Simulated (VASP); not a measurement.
VASP runs on La (space group P6_3/mmc) share one base input (PBE GGA, plane waves, VASP's PBE PAW potentials (set 64)) and change the settings named in each case.

INCAR:
```
! general
SYSTEM =La
PREC   =Accurate
ENCUT  =300
LREAL  =.FALSE.
LASPH  =.TRUE.

! electronic loop
EDIFF  =1E-6
NELM   =100
ALGO   =Normal
LMAXMIX=6

! smearing
ISMEAR =0
SIGMA  =0.136

! functional
GGA    =PE

! ions
ISIF   =2

! output
LWAVE  =.FALSE.
LCHARG =.FALSE.
```

### POSCAR
```
La
1
    1.8850000000    -3.2649160000     0.0000000000
    1.8850000000     3.2649160000     0.0000000000
    0.0000000000     0.0000000000    12.1600000000
La
4
Direct
  0.0000000000   0.0000000000   0.5000000000
  0.0000000000   0.0000000000   0.0000000000
  0.3333330000   0.6666670000   0.2500000000
  0.6666670000   0.3333330000   0.7500000000
```

### KPOINTS
```
Automatic mesh
0
Gamma
7 7 2
0 0 0
```

POTCAR, in this order: La (PBE.64 set). Program: vasp_std.

```csv
change,E(σ→0) (eV/atom),pressure (GPa),−TS (eV)
base run,-4.8909,-0.42,-0.0515
GGA = PS,-5.3332,(withheld),(withheld)
"GGA_COMPAT = .FALSE., LNONCOLLINEAR = .TRUE., LSORBIT = .TRUE., MAGMOM = 0.0 0.0 0.0 0.0 0.0 0.0 0.0 0.0 0.0 0.0 0.0 0.0, program vasp_ncl",-5.1881,-0.50,-0.0507
KPOINTS 3×3×1 Γ-centred mesh,-4.9768,-2.76,-0.0857
```

Task: Some entries are withheld; supply them.

Result: 
- GGA = PS, pressure (GPa): -2.47
- GGA = PS, −TS (eV): -0.0522

Energies of different potentials or functionals have different zeros.  At 300 eV the pressure can carry a Pulay error.

Left out are runs that ran out of time, are held back, or changed the cell or the kind of run, fixed moments of cells without a moment, rows past the twelfth, gaps on odd meshes, pressures of charged cells and columns that move by less than the noise.

The structure is a typed La crystal. The cell was not relaxed at this level.
